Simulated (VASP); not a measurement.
# LaTa (Pm-3m) in VASP: a series of runs

LaTa is run at these levels: LDA; tasks: single point, relaxation of cell and atoms.

Program: VASP 6.6.1. These are calculated values, not measurements. Logs are shortened: lines on timing, memory, paths and dates and some standing lists are left out, and cuts for length are marked.

### Step 1. The cell of the first run

Symmetry: Pm-3m, No. 221, cubic system. The conventional cell has a = 3.572 Å, b = 3.572 Å, c = 3.572 Å, α = 90.00°, β = 90.00°, γ = 90.00°. Within 4.1 Å of La (site symmetry m-3m) lie 8 Ta at 3.09 Å and 6 La at 3.57 Å. Within 4.1 Å of Ta (site symmetry m-3m) lie 8 La at 3.09 Å and 6 Ta at 3.57 Å.

### Step 2. Single point, LDA

INCAR reads:

```
PREC = Accurate ; ENCUT = 520
EDIFF = 1E-6 ; ISMEAR = 0
SIGMA = 0.1 ; LREAL = False
LASPH = True ; NELM = 100
ALGO = Normal ; ISIF = 2
LWAVE = False ; LCHARG = False
NBANDS = 18
```

KPOINTS reads:

```
regular mesh
0
Gamma
  6 6 6
```

POSCAR reads:

```
LaTa
1.0
    3.5715991897      0.0000000000      0.0000000000
    0.0000000000      3.5715991897      0.0000000000
    0.0000000000      0.0000000000      3.5715991897
La Ta
1 1
Direct
    0.0000000000      0.0000000000      0.0000000000
    0.5000000000      0.5000000000      0.5000000000
```

Potentials or basis: VASP PAW LDA potentials, release 64 (La, Ta_pv).

On the command line:

```sh
> cat potpaw_LDA.64/La/POTCAR potpaw_LDA.64/Ta_pv/POTCAR > POTCAR
> mpirun -np 1 vasp_std > vasp.out
```

OUTCAR:

```text
PREC = Accurate
   ENCUT = 520
   EDIFF = 1E-6
   ISMEAR = 0
   LREAL = False
   LASPH = True
   NELM = 100
   ISIF = 2

 ion  position               nearest neighbor table
   1  0.000  0.000  0.000-   2 3.09   2 3.09   2 3.09   2 3.09   2 3.09   2 3.09   2 3.09   2 3.09

   2  0.500  0.500  0.500-   1 3.09   1 3.09   1 3.09   1 3.09   1 3.09   1 3.09   1 3.09   1 3.09

  LATTYP: Found a simple cubic cell.
 ALAT       =     3.5715991897

  Lattice vectors:

 A1 = (   3.5715991897,   0.0000000000,   0.0000000000)
 A2 = (   0.0000000000,   3.5715991897,   0.0000000000)
 A3 = (   0.0000000000,   0.0000000000,   3.5715991897)

Analysis of symmetry for initial positions (statically):
=====================================================================
 Subroutine PRICEL returns:
 Original cell was already a primitive cell.

 Routine SETGRP: Setting up the symmetry group for a
 simple cubic supercell.

 Subroutine GETGRP returns: Found 48 space group operations
 (whereof 48 operations were pure point group operations)
 out of a pool of 48 trial point group operations.

The static configuration has the point symmetry O_h .

Analysis of symmetry for dynamics (positions and initial velocities):
=====================================================================
 Subroutine PRICEL returns:
 Original cell was already a primitive cell.

 Routine SETGRP: Setting up the symmetry group for a
 simple cubic supercell.

 Subroutine GETGRP returns: Found 48 space group operations
 (whereof 48 operations were pure point group operations)
 out of a pool of 48 trial point group operations.

The dynamic configuration has the point symmetry O_h .

 Subroutine INISYM returns: Found 48 space group operations
 (whereof 48 operations are pure point group operations),
 and found     1 'primitive' translations

----------------------------------------------------------------------------------------

                                     Primitive cell

  volume of cell :      45.5605

  direct lattice vectors                    reciprocal lattice vectors
     3.571599190  0.000000000  0.000000000     0.279986624  0.000000000  0.000000000
     0.000000000  3.571599190  0.000000000     0.000000000  0.279986624  0.000000000
     0.000000000  0.000000000  3.571599190     0.000000000  0.000000000  0.279986624

  length of vectors
     3.571599190  3.571599190  3.571599190     0.279986624  0.279986624  0.279986624

  position of ions in fractional coordinates (direct lattice)
     0.000000000  0.000000000  0.000000000
     0.500000000  0.500000000  0.500000000

  ion indices of the primitive-cell ions
   primitive index   ion index
                 1           1
                 2           2

----------------------------------------------------------------------------------------

 KPOINTS: regular mesh

Automatic generation of k-mesh.
 Grid dimensions read from file:
 generate k-points for:    6    6    6

 Generating k-lattice:

  Cartesian coordinates                     Fractional coordinates (reciprocal lattice)
     0.046664437  0.000000000  0.000000000     0.166666667  0.000000000  0.000000000
     0.000000000  0.046664437  0.000000000     0.000000000  0.166666667  0.000000000
     0.000000000  0.000000000  0.046664437     0.000000000  0.000000000  0.166666667

  Length of vectors
     0.046664437  0.046664437  0.046664437

  Shift w.r.t. Gamma in fractional coordinates (k-lattice)
     0.000000000  0.000000000  0.000000000

 Subroutine IBZKPT returns following result:
 ===========================================

 Found     20 irreducible k-points:

 Following reciprocal coordinates:
            Coordinates               Weight
  0.000000  0.000000  0.000000      1.000000
  0.166667  0.000000  0.000000      6.000000
  0.333333  0.000000  0.000000      6.000000
  0.500000  0.000000  0.000000      3.000000
  0.166667  0.166667  0.000000     12.000000
  0.333333  0.166667  0.000000     24.000000
[... 12 lines left out ...]
  0.500000  0.500000  0.333333      6.000000
  0.500000  0.500000  0.500000      1.000000
   k-points           NKPTS =     20   k-points in BZ     NKDIM =     20   number of bands    NBANDS=     18
   number of dos      NEDOS =    301   number of ions     NIONS =      2
   total plane-waves  NPLWV =  21952
   dimension x,y,z NGX =    28 NGY =   28 NGZ =   28
   dimension x,y,z NGXF=    56 NGYF=   56 NGZF=   56
   ions per type =               1   1
   NGX,Y,Z   is equivalent  to a cutoff of  13.03, 13.03, 13.03 a.u.
   NGXF,Y,Z  is equivalent  to a cutoff of  26.07, 26.07, 26.07 a.u.
 SYSTEM =  unknown system
   PREC   = accura    normal or accurate (medium, high low for compatibility)
   ISTART =      0    job   : 0-new  1-cont  2-samecut
   ICHARG =      2    charge: 1-file 2-atom 10-const
   ISPIN  =      1    spin polarized calculation?
   LNONCOLLINEAR =      F non collinear calculations
   LSORBIT =      F    spin-orbit coupling
   LASPH  =      T    aspherical Exc in radial PAW
   ENCUT  =  520.0 eV  38.22 Ry    6.18 a.u.   6.64  6.64  6.64*2*pi/ulx,y,z
   NELM   =    100;   NELMIN=  2; NELMDL= -5     # of ELM steps
   EDIFF  = 0.1E-05   stopping-criterion for ELM
   LREAL  =      F    real-space projection
   EDIFFG = 0.1E-04   stopping-criterion for IOM
   NSW    =      0    number of steps for IOM
   IBRION =     -1    ionic relax: 0-MD 1-quasi-New 2-CG
   NFREE  =      0    steps in history (QN), initial steepest desc. (CG)
   ISIF   =      2    stress and relaxation
   ISYM   =      2    0-nonsym 1-usesym 2-fastsym
   POTIM  = 0.5000    time-step for ionic-motion
   TEBEG  =    0.0;   TEEND  =   0.0 temperature during run
   PSTRESS=    0.0 pullay stress
   NELECT =      22.0000    total number of electrons
   NUPDOWN=      -1.0000    fix difference up-down
   EMIN   =  10.00;   EMAX   =-10.00  energy-range for DOS
   EFERMI =   0.00;   METHOD = LEGACY
   ISMEAR =     0;   SIGMA  =   0.10  broadening in eV -4-tet -1-fermi 0-gaus
   EFERMI_NEDOS =   21; number of points for ismear=-14 and -15
   IALGO  =     38    algorithm
   IMIX   =      4    mixing-type and parameters
     AMIX     =   0.40;   BMIX     =  1.00
     AMIX_MAG =   1.60;   BMIX_MAG =  1.00
  volume/ion in A,a.u.               =      22.78       153.73
  Fermi-wavevector in a.u.,A,eV,Ry     =   1.284359  2.427086 22.443862  1.649577
  Thomas-Fermi vector in A             =   2.416557
   LORBIT       =      0    0 simple, 1 ext, 2 COOP (PROOUT), +10 PAW based schemes
   GGA     = CA    functional components
   LHFCALC =     F    Hartree Fock is set to
   AEXX    =    0.0000 exact exchange contribution
   IVDW    =     0    specifies the selected vdW correction
   LEPSILON=     F    determine dielectric tensor
   LRPA    =     F    only Hartree local field effects (RPA)
 non-spin polarized calculation
 Gauss-broadening in eV      SIGMA  =   0.10
  energy-cutoff  :      520.00
  volume of cell :       45.56
 maximum number of plane-waves:      1253
 NGX is ok and might be reduce to    28
   NGX = 13   NGY = 13   NGZ = 13

 number of electron      22.0000002 magnetization

 Free energy of the ion-electron system (eV)
  ---------------------------------------------------
  ext. energy  EPLUGINS =         0.00000000
  ---------------------------------------------------
  free energy    TOTEN  =       -16.82697335 eV

  energy without entropy =      -16.80982242  energy(sigma->0) =      -16.81839789

 E-fermi :   8.7545     XC(G=0): -11.7618

 val. band max:        8.7427631121   @ k =   0.5000   0.1667   0.0000
 cond. band min:       8.7545545355   @ k =   0.5000   0.1667   0.0000
 fundamental gap:      0.0117914234
 Fermi energy:         8.7545028908

 k-point     1 :       0.0000    0.0000    0.0000
  band No.  band energies     occupation
      1     -25.4850      2.00000
      2     -25.4850      2.00000
      3     -25.4850      2.00000
      4     -22.8444      2.00000
      5      -6.1819      2.00000
      6      -6.1819      2.00000
[... 10 lines left out ...]
     17      11.8152      0.00000
     18      11.8152      0.00000

 k-point     2 :       0.1667    0.0000    0.0000
  band No.  band energies     occupation
      1     -25.5264      2.00000
      2     -25.4821      2.00000
      3     -25.4821      2.00000
      4     -22.7845      2.00000
      5      -6.6067      2.00000
      6      -6.1750      2.00000
[... 10 lines left out ...]
     17      11.7462      0.00000
     18      11.8653      0.00000

 k-point     3 :       0.3333    0.0000    0.0000
  band No.  band energies     occupation
      1     -25.6057      2.00000
      2     -25.4763      2.00000
      3     -25.4763      2.00000
      4     -22.6664      2.00000
      5      -7.3447      2.00000
      6      -6.1616      2.00000
[... 10 lines left out ...]
     17      11.4661      0.00000
     18      12.1376      0.00000

 k-point     4 :       0.5000    0.0000    0.0000
  band No.  band energies     occupation
      1     -25.6439      2.00000
      2     -25.4735      2.00000
      3     -25.4735      2.00000
      4     -22.6077      2.00000
      5      -7.6737      2.00000
      6      -6.1550      2.00000
[... 291 lines left out ...]
      4     -22.5157      2.00000
      5      -7.2764      2.00000
      6      -7.0105      2.00000
[... 10 lines left out ...]
     17      11.9334      0.00000
     18      11.9886      0.00000

 k-point    19 :       0.5000    0.5000    0.3333
  band No.  band energies     occupation
      1     -25.5616      2.00000
      2     -25.5616      2.00000
      3     -25.5344      2.00000
      4     -22.4897      2.00000
      5      -7.2535      2.00000
      6      -7.2535      2.00000
[... 10 lines left out ...]
     17      11.8482      0.00000
     18      12.1670      0.00000

 k-point    20 :       0.5000    0.5000    0.5000
  band No.  band energies     occupation
      1     -25.5574      2.00000
      2     -25.5574      2.00000
      3     -25.5574      2.00000
      4     -22.4567      2.00000
      5      -7.2610      2.00000
      6      -7.2610      2.00000
[... 10 lines left out ...]
     17      11.8201      0.00000
     18      12.1485      0.00000

------------------------ aborting loop because EDIFF is reached ----------------------------------------

  FORCE on cell =-STRESS in cart. coord.  units (eV):
  Direction    XX          YY          ZZ          XY          YZ          ZX
  --------------------------------------------------------------------------------------
  -------------------------------------------------------------------------------------
  Total       -0.0125643     -0.0125643     -0.0125643     -0.0000000      0.0000000     -0.0000000
  in kB       -0.4418361     -0.4418361     -0.4418361     -0.0000000      0.0000000     -0.0000000
  external PRESSURE =      -0.4418361 kB  Pullay stress =       0.0000000 kB

 VOLUME and BASIS-vectors are now :
 -----------------------------------------------------------------------------
  energy-cutoff  :      520.00
  volume of cell :       45.56
      direct lattice vectors                 reciprocal lattice vectors
     3.571599190  0.000000000  0.000000000     0.279986624  0.000000000  0.000000000
     0.000000000  3.571599190  0.000000000     0.000000000  0.279986624  0.000000000
     0.000000000  0.000000000  3.571599190     0.000000000  0.000000000  0.279986624

 POSITION                                       TOTAL-FORCE (eV/Angst)
 -----------------------------------------------------------------------------------
      0.00000      0.00000      0.00000         0.000000      0.000000      0.000000
      1.78580      1.78580      1.78580         0.000000      0.000000      0.000000
 -----------------------------------------------------------------------------------
    total drift:                                0.000000      0.000000      0.000000

  FREE ENERGIE OF THE ION-ELECTRON SYSTEM (eV)
  ---------------------------------------------------
  free  energy   TOTEN  =       -16.8269733492 eV

  energy  without entropy=      -16.8098224246  energy(sigma->0) =      -16.81839789
```

Run time: 17 s. Hardware: 1 thread of AMD EPYC 7R43 (Zen 3), shared host; peak memory 0.12 GiB.

Results:

* Free energy: -16.8270 eV
* Pressure: 0.0 GPa
* Band gap on the k mesh: zero (bands 11 and 12 overlap by 0.83 eV)

Levels at points of the mesh, in eV from the Fermi level:
```tsv
k point	band 7	band 8	band 9	band 10	band 11	band 12	band 13	band 14	band 15	band 16
(0.00, 0.00, 0.00)	-14.94	-5.17	-3.42	-3.42	0.63	0.63	0.63	2.88	2.88	2.88
(0.50, 0.00, 0.00)	-14.91	-1.85	-1.42	-1.37	-0.02	0.56	0.56	0.89	1.92	2.31
(0.50, 0.50, 0.00)	-14.71	-4.35	-2.46	-1.31	-1.31	2.18	2.18	2.54	2.98	2.98
(0.50, 0.50, 0.50)	-16.02	-1.15	-1.15	-1.15	0.67	0.67	0.67	1.42	3.07	3.07
```

Caveat: spin-orbit coupling is left out, which moves the levels of the heavy elements.

(Continued in part 2 of 2.)
